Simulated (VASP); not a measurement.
# A slab model of the (0 0 1) face of Ti3Ga, part 2 of 4

Aim: model the (0 0 1) face of Ti3Ga by a slab and find how far its highest filled level lies below the vacuum. The start is a computed cell from the Materials Project.

VASP 6.6.1, plane waves and PAW; the level of theory is named at each step.

So far. Step 2 (The bulk reference): Energy at zero smearing: -29.52263 eV.

## Step 3: Surface relaxation

This step: PBEsol; plane waves and PAW (Ti, Ga) (VASP 6.6.1).

System of this step: Ti3Ga. The cell holds 12 atoms: 9 Ti and 3 Ga. Its edges and angles: a = 3.904 Å, b = 3.904 Å, c = 25.659 Å, α = 90.0°, β = 90.0°, γ = 90.0°. It derives from Ti3Ga. The (0 0 1) slab of Ti3Ga, cut from the database cell. Vacuum lies along c.

The free atoms relax, while those held by selective dynamics keep their cut positions.

File INCAR:

```
SYSTEM = Ti3Ga
PREC = Normal
ENCUT = 300
EDIFF = 1E-05
NELM = 120
ISMEAR = 1
SIGMA = 0.2
LREAL = .FALSE.
ALGO = Fast
GGA = PS
NBANDS = 34
LORBIT = 11
LWAVE = .FALSE.
LCHARG = .FALSE.
KPAR = 2
IBRION = 2
NSW = 40
ISIF = 2
EDIFFG = -0.03
POTIM = 0.4
MAXMIX = 40
IDIPOL = 3
LDIPOL = .TRUE.
DIPOL = 0.5 0.5 0.5
```

File POSCAR:

```
Ti3Ga
1.0
    3.9039766200      0.0000000000      0.0000000000
    0.0000000000      3.9039766200      0.0000000000
    0.0000000000      0.0000000000     25.6591193250
Ti Ga
9 3
Selective dynamics
Direct
    0.5000000000      0.0000000000      0.2922937400  F F F
    0.0000000000      0.5000000000      0.2922937400  F F F
    0.0000000000      0.0000000000      0.3753762500  F F F
    0.0000000000      0.5000000000      0.4584587500  F F F
    0.5000000000      0.0000000000      0.4584587500  F F F
    0.5000000000      0.5000000000      0.5415412500  T T T
    0.5000000000      0.0000000000      0.6246237500  T T T
    0.0000000000      0.5000000000      0.6246237500  T T T
    0.0000000000      0.0000000000      0.7077062600  T T T
    0.5000000000      0.5000000000      0.3753762500  F F F
    0.0000000000      0.0000000000      0.5415412500  T T T
    0.5000000000      0.5000000000      0.7077062600  T T T
```

File KPOINTS:

```
Automatic mesh
0
Gamma
5 5 1
0 0 0
```

PAW data sets: Ti and Ga (PBE family, release 64).

The run is started by

```console
$ mpirun -np 2 vasp_std
```

What it wrote:

```text
[banner, memory and clock lines left out]
running    2 mpi-ranks, on    1 nodes
 distrk:  each k-point on    1 cores,    2 groups
 distr:  one band on    1 cores,    1 groups

 POSCAR found type information on POSCAR TiGa
 POSCAR found :  2 types and      12 ions
 [... a notice as in an earlier step ...]

 LDA part: xc-table for (Slater+PW92), standard interpolation
 POSCAR, INCAR and KPOINTS ok, starting setup
 FFT: planning ... GRIDC
 FFT: planning ... GRID_SOFT
 FFT: planning ... GRID
 WAVECAR not read
 entering main loop
       N       E                     dE             d eps       ncg     rms          rms(c)
DAV:   1     0.171258313854E+03    0.17126E+03   -0.10199E+04   408   0.662E+02
DAV:   2    -0.710828887413E+02   -0.24234E+03   -0.23085E+03   422   0.197E+02
DAV:   3    -0.988788782002E+02   -0.27796E+02   -0.26061E+02   622   0.632E+01
DAV:   4    -0.100119324995E+03   -0.12404E+01   -0.12146E+01   616   0.159E+01
DAV:   5    -0.100146318032E+03   -0.26993E-01   -0.26932E-01   616   0.221E+00    0.357E+01
RMM:   6    -0.139594939937E+03   -0.39449E+02   -0.13869E+02   641   0.630E+01    0.232E+01
RMM:   7    -0.235046269524E+03   -0.95451E+02   -0.22120E+02   665   0.809E+01    0.323E+01
RMM:   8    -0.121611810706E+03    0.11343E+03   -0.62733E+01   458   0.407E+01    0.272E+01
RMM:   9    -0.101087942883E+03    0.20524E+02   -0.19789E+01   471   0.133E+01    0.231E+01
RMM:  10    -0.914561671650E+02    0.96318E+01   -0.22486E+01   483   0.193E+01    0.160E+01
RMM:  11    -0.858835991153E+02    0.55726E+01   -0.77631E+00   466   0.967E+00    0.727E+00
RMM:  12    -0.873056894484E+02   -0.14221E+01   -0.51815E+00   458   0.858E+00    0.113E+01
RMM:  13    -0.854310892529E+02    0.18746E+01   -0.36027E+00   448   0.840E+00    0.601E+00
RMM:  14    -0.848911267064E+02    0.53996E+00   -0.10669E+00   454   0.431E+00    0.308E+00
RMM:  15    -0.855807274401E+02   -0.68960E+00   -0.72032E-01   444   0.359E+00    0.620E+00
RMM:  16    -0.847631813907E+02    0.81755E+00   -0.27224E-01   428   0.258E+00    0.228E+00
RMM:  17    -0.847387274347E+02    0.24454E-01   -0.22144E-01   482   0.158E+00    0.202E+00
RMM:  18    -0.847389273326E+02   -0.19990E-03   -0.15380E-01   510   0.117E+00    0.150E+00
RMM:  19    -0.846886226423E+02    0.50305E-01   -0.28613E-02   454   0.655E-01    0.696E-01
RMM:  20    -0.847113623015E+02   -0.22740E-01   -0.13460E-02   439   0.476E-01    0.125E+00
RMM:  21    -0.846786793855E+02    0.32683E-01   -0.92167E-03   453   0.354E-01    0.361E-01
RMM:  22    -0.846781418061E+02    0.53758E-03   -0.53588E-03   477   0.248E-01    0.311E-01
RMM:  23    -0.846770274233E+02    0.11144E-02   -0.71320E-03   482   0.315E-01    0.210E-01
RMM:  24    -0.846764163363E+02    0.61109E-03   -0.87746E-04   451   0.117E-01    0.125E-01
RMM:  25    -0.846767244306E+02   -0.30809E-03   -0.71350E-04   478   0.846E-02    0.137E-01
RMM:  26    -0.846766745832E+02    0.49847E-04   -0.18499E-03   527   0.161E-01    0.136E-01
RMM:  27    -0.846764601833E+02    0.21440E-03   -0.11651E-04   407   0.502E-02    0.801E-02
RMM:  28    -0.846765018673E+02   -0.41684E-04   -0.13928E-04   416   0.415E-02    0.512E-02
RMM:  29    -0.846765599910E+02   -0.58124E-04   -0.12073E-04   424   0.310E-02    0.246E-02
RMM:  30    -0.846765787610E+02   -0.18770E-04   -0.31335E-05   323   0.202E-02    0.192E-02
RMM:  31    -0.846766476286E+02   -0.68868E-04   -0.33285E-05   330   0.213E-02    0.188E-02
RMM:  32    -0.846766784651E+02   -0.30836E-04   -0.13280E-05   262   0.162E-02    0.911E-03
RMM:  33    -0.846766993851E+02   -0.20920E-04   -0.44350E-06   232   0.806E-03    0.936E-03
RMM:  34    -0.846767216178E+02   -0.22233E-04   -0.59673E-06   251   0.131E-02    0.490E-03
RMM:  35    -0.846767308947E+02   -0.92769E-05   -0.16082E-06   224   0.675E-03
   1 F= -.84676731E+02 E0= -.84673778E+02  d E =-.846767E+02
 curvature:   0.00 expect dE= 0.000E+00 dE for cont linesearch  0.000E+00
 trial: gam= 0.00000 g(F)=  0.216E-01 g(S)=  0.000E+00 ort = 0.000E+00 (trialstep = 0.100E+01)
 search vector abs. value=  0.216E-01
 bond charge predicted
       N       E                     dE             d eps       ncg     rms          rms(c)
DAV:   1    -0.846988768023E+02   -0.22155E-01   -0.50320E-01   472   0.248E+00    0.377E-01
RMM:   2    -0.846991404439E+02   -0.26364E-03   -0.12543E-02   416   0.543E-01    0.288E-01
RMM:   3    -0.846976042272E+02    0.15362E-02   -0.64127E-03   424   0.395E-01    0.231E-01
RMM:   4    -0.846969544388E+02    0.64979E-03   -0.17514E-03   425   0.198E-01    0.103E-01
RMM:   5    -0.846966806468E+02    0.27379E-03   -0.96640E-04   486   0.917E-02    0.439E-02
RMM:   6    -0.846966205679E+02    0.60079E-04   -0.19116E-04   464   0.455E-02    0.373E-02
RMM:   7    -0.846966949067E+02   -0.74339E-04   -0.56514E-05   368   0.334E-02    0.106E-02
RMM:   8    -0.846967552144E+02   -0.60308E-04   -0.23085E-05   277   0.164E-02    0.159E-02
RMM:   9    -0.846967801185E+02   -0.24904E-04   -0.12130E-05   267   0.131E-02    0.466E-03
RMM:  10    -0.846967896786E+02   -0.95601E-05   -0.39745E-06   243   0.821E-03
   2 F= -.84696790E+02 E0= -.84693778E+02  d E =-.200588E-01
[... from here on, the cycles between the ionic steps are left out ...]
   3 F= -.84735795E+02 E0= -.84733089E+02  d E =-.590643E-01
   4 F= -.84682128E+02 E0= -.84682766E+02  d E =-.539736E-02
   5 F= -.84741118E+02 E0= -.84738606E+02  d E =-.643867E-01
   6 F= -.84741379E+02 E0= -.84738944E+02  d E =-.646478E-01
   7 F= -.84745673E+02 E0= -.84743091E+02  d E =-.429423E-02
   8 F= -.84752659E+02 E0= -.84749638E+02  d E =-.112799E-01
   9 F= -.84752973E+02 E0= -.84749860E+02  d E =-.115938E-01
  10 F= -.84758093E+02 E0= -.84754753E+02  d E =-.512095E-02
  11 F= -.84767555E+02 E0= -.84763460E+02  d E =-.145823E-01
  12 F= -.84768716E+02 E0= -.84764239E+02  d E =-.157437E-01
  13 F= -.84769752E+02 E0= -.84765505E+02  d E =-.103599E-02
  14 F= -.84770136E+02 E0= -.84765807E+02  d E =-.141933E-02
 curvature:  -3.12 expect dE=-0.174E-03 dE for cont linesearch -0.458E-06
 ZBRENT: interpolating
 opt :   3.7597  next Energy=   -84.770136 (dE=-0.142E-02)
 bond charge predicted
       N       E                     dE             d eps       ncg     rms          rms(c)
DAV:   1    -0.847701360363E+02   -0.60316E-05   -0.10585E-04   528   0.371E-02    0.690E-03
RMM:   2    -0.847701360061E+02    0.30184E-07   -0.28425E-06   218   0.823E-03
  15 F= -.84770136E+02 E0= -.84765809E+02  d E =-.141978E-02
 curvature:  -3.01 expect dE=-0.177E-03 dE for cont linesearch -0.504E-06
 trial: gam= 0.08943 g(F)=  0.586E-04 g(S)=  0.000E+00 ort =-0.147E-04 (trialstep = 0.525E+01)
 search vector abs. value=  0.663E-04
 reached required accuracy - stopping structural energy minimisation
```

Run time: 5 min. Hardware: 2 MPI ranks of AMD EPYC 7R43, shared host; peak memory 0.35 GiB; 9.9 min of CPU time.

From OUTCAR (step 3):

```text
  LATTYP: Found a simple tetragonal cell.
 ALAT       =     3.9039766200
 C/A-ratio  =     6.5725596802

 Subroutine GETGRP returns: Found  8 space group operations
 (whereof  8 operations were pure point group operations)

The static configuration has the point symmetry C_4v.

 Found      6 irreducible k-points:

   k-points           NKPTS =      6   k-points in BZ     NKDIM =      6   number of bands    NBANDS=     34

   dimension x,y,z NGX =    18 NGY =   18 NGZ =  112
   dimension x,y,z NGXF=    36 NGYF=   36 NGZF=  224

   ENCUT  =  300.0 eV  22.05 Ry    4.70 a.u.   5.51  5.51 36.24*2*pi/ulx,y,z

   NELECT =      45.0000    total number of electrons

 dipolmoment           0.000000      0.000000     -0.034406 electrons x Angstroem

 E-fermi :  -0.4155

 k-point     1 :       0.0000    0.0000    0.0000
  band No.  band energies     occupation
    ...
     19      -1.1139      2.00001
     20      -1.1139      2.00001
     21      -0.8019      2.01981
     22      -0.4869      1.56343
     23      -0.3685      0.61368
     24      -0.1615     -0.07032
     25       0.0213     -0.00843
     26       0.0772     -0.00272
     27       0.0772     -0.00272
     28       0.5162     -0.00000
    ...

 k-point     2 :       0.2000    0.0000    0.0000
  band No.  band energies     occupation
    ...
     19      -1.0835      2.00002
     20      -0.9550      2.00092
     21      -0.7449      2.04185
     22      -0.4544      1.32173
     23      -0.3735      0.65280
     24      -0.3464      0.45220
     25      -0.2669      0.05185
     26      -0.0651     -0.03266
     27      -0.0560     -0.02905
     28       0.1725     -0.00026
    ...

  Total       -7.1659586     -7.1659586     -4.2349683      0.0000000      0.0000000      0.0000000
  in kB      -29.3581519    -29.3581519    -17.3502040      0.0000000      0.0000000      0.0000000
  external PRESSURE =     -25.3555026 kB  Pullay stress =       0.0000000 kB

  energy-cutoff  :      300.00
  volume of cell :      391.07
      direct lattice vectors                 reciprocal lattice vectors
     3.903976620  0.000000000  0.000000000     0.256149075  0.000000000  0.000000000
     0.000000000  3.903976620  0.000000000     0.000000000  0.256149075  0.000000000
     0.000000000  0.000000000 25.659119325     0.000000000  0.000000000  0.038972499

 POSITION                                       TOTAL-FORCE (eV/Angst)
 -----------------------------------------------------------------------------------
      1.95199      0.00000      7.50000         0.000000     -0.000000      0.788175
      0.00000      1.95199      7.50000         0.000000      0.000000      0.788175
      0.00000      0.00000      9.63182         0.000000     -0.000000     -0.868252
      0.00000      1.95199     11.76365         0.000000      0.000000     -0.177151
      1.95199      0.00000     11.76365         0.000000     -0.000000     -0.177151
      1.95199      1.95199     13.81168         0.000000      0.000000      0.016510
      1.95199      0.00000     15.96757         0.000000     -0.000000     -0.003417
      0.00000      1.95199     15.96757         0.000000     -0.000000     -0.003417
      0.00000      0.00000     17.95048         0.000000     -0.000000      0.006714
      1.95199      1.95199      9.63182         0.000000     -0.000000     -0.359862
      0.00000      3.90398     13.84145         0.000000     -0.000000      0.018549
      1.95199      1.95199     17.91846         0.000000     -0.000000     -0.028873
 -----------------------------------------------------------------------------------
    total drift:                                0.000000      0.000000      0.000434

  FREE ENERGIE OF THE ION-ELECTRON SYSTEM (eV)
  ---------------------------------------------------
  free  energy   TOTEN  =       -84.7701360061 eV

  energy  without entropy=      -84.7571559361  energy(sigma->0) =      -84.76580932

 reached required accuracy - stopping structural energy minimisation

 vacuum level on the upper side and lower side of the slab         3.402         3.819

 total charge
# of ion       s       p       d       tot
------------------------------------------
    1        0.500   0.404   2.404   3.308
    2        0.500   0.404   2.404   3.308
    3        0.497   0.598   2.452   3.547
    4        0.525   0.586   2.487   3.598
    5        0.525   0.586   2.487   3.598
    6        0.510   0.622   2.458   3.590
    7        0.530   0.604   2.519   3.653
    8        0.530   0.604   2.519   3.653
    9        0.462   0.467   2.389   3.318
   10        1.125   1.351   0.100   2.576
   11        1.129   1.391   0.096   2.617
   12        1.180   1.228   0.076   2.484
--------------------------------------------------
tot          8.011   8.846  22.391  39.247

[... 7 further parts left out ...]
```

CONTCAR:

```
Ti3Ga
   1.00000000000000
     3.9039766199999999    0.0000000000000000    0.0000000000000000
     0.0000000000000000    3.9039766199999999    0.0000000000000000
     0.0000000000000000    0.0000000000000000   25.6591193249999989
  Ti              Ga
     9     3
Selective dynamics
Direct
     0.5000000000000000    0.0000000000000000    0.2922937399999981   F   F   F
     0.0000000000000000    0.5000000000000000    0.2922937399999981   F   F   F
     0.0000000000000000    0.0000000000000000    0.3753762500000022   F   F   F
     0.0000000000000000    0.5000000000000000    0.4584587499999984   F   F   F
     0.5000000000000000    0.0000000000000000    0.4584587499999984   F   F   F
     0.5000000000000000    0.5000000000000000    0.5382757277722764   T   T   T
     0.5000000000000000    0.0000000000000000    0.6222962454758881   T   T   T
     0.0000000000000000    0.5000000000000000    0.6222962454758881   T   T   T
     0.0000000000000000    0.0000000000000000    0.6995752524991600   T   T   T
     0.5000000000000000    0.5000000000000000    0.3753762500000022   F   F   F
     0.0000000000000000    1.0000000000000000    0.5394358201954175   T   T   T
     0.5000000000000000    0.5000000000000000    0.6983271700756113   T   T   T
```

The data sets Ti and Ga keep the semicore shell frozen, which is cheaper and a little less accurate. The run keeps the 8 symmetry operations of its start, so it cannot find a distortion of lower symmetry.

The steps of the relaxation:

```csv
step,energy less that of the first step (eV),largest force (eV/Å)
1,0.0000,0.4583
2,-0.0201,0.4074
3,-0.0591,0.2453
4,-0.0054,0.6654
5,-0.0644,0.1727
6,-0.0646,0.1447
7,-0.0689,0.1237
8,-0.0759,0.1063
9,-0.0762,0.1372
10,-0.0814,0.1233
11,-0.0908,0.0930
12,-0.0920,0.0750
13,-0.0930,0.0636
14,-0.0934,0.0305
15,-0.0934,0.0289
```

The atoms that moved most (Å):

```csv
atom,dx,dy,dz,length
Ga12,0.000,0.000,-0.241,0.241
Ti9,0.000,0.000,-0.209,0.209
Ti6,0.000,0.000,-0.084,0.084
Ti7,0.000,0.000,-0.060,0.060
Ti8,0.000,0.000,-0.060,0.060
Ga11,0.000,0.000,-0.054,0.054
```

Final coordinates:

```xyz
12
Lattice="3.9040 0.0000 0.0000 0.0000 3.9040 0.0000 0.0000 0.0000 25.6591" Properties=species:S:1:pos:R:3
Ti    1.9520    0.0000    7.5000
Ti    0.0000    1.9520    7.5000
Ti    0.0000    0.0000    9.6318
Ti    0.0000    1.9520   11.7636
Ti    1.9520    0.0000   11.7636
Ti    1.9520    1.9520   13.8117
Ti    1.9520    0.0000   15.9676
Ti    0.0000    1.9520   15.9676
Ti    0.0000    0.0000   17.9505
Ga    1.9520    1.9520    9.6318
Ga    0.0000    0.0000   13.8414
Ga    1.9520    1.9520   17.9185
```

Numbers from this step:

* electronic cycles: 131
* electrons: 45
* free energy (TOTEN): -84.7701 eV
* energy at zero smearing: -84.7658 eV
* Fermi energy: -0.4155 eV
* dipole moment: 0, 0, -0.03441 e·Å

The run ended after 15 ionic steps, 0.093 eV below its first step, once the forces on the free atoms met EDIFFG = -0.03.

Only the dipole across the slab is computed (IDIPOL = 3); zeros along the plane are no results.

VASP counts the dipole in electrons times Å, so a positive number points the physical dipole along −c.

[end of part 2 of 4]

[Lines on the potential files, build, host, timing and source positions are cut from VASP's logs without a mark.]

[Logs are printed without paths, hosts, clocks, repeated set-up lines and the standing remarks that a program may print on its own settings, such as how far it seeks lower states.]

[Hosts, paths, dates, database ids (printed as entryN), source tags and the programs' standing remarks are cut or masked in the printed files.]

[In band tables of VASP the shares of atoms and orbitals are scaled to a sum of 1 inside the atoms' spheres.]

[Runs that stopped without an error message from VASP are left out.]
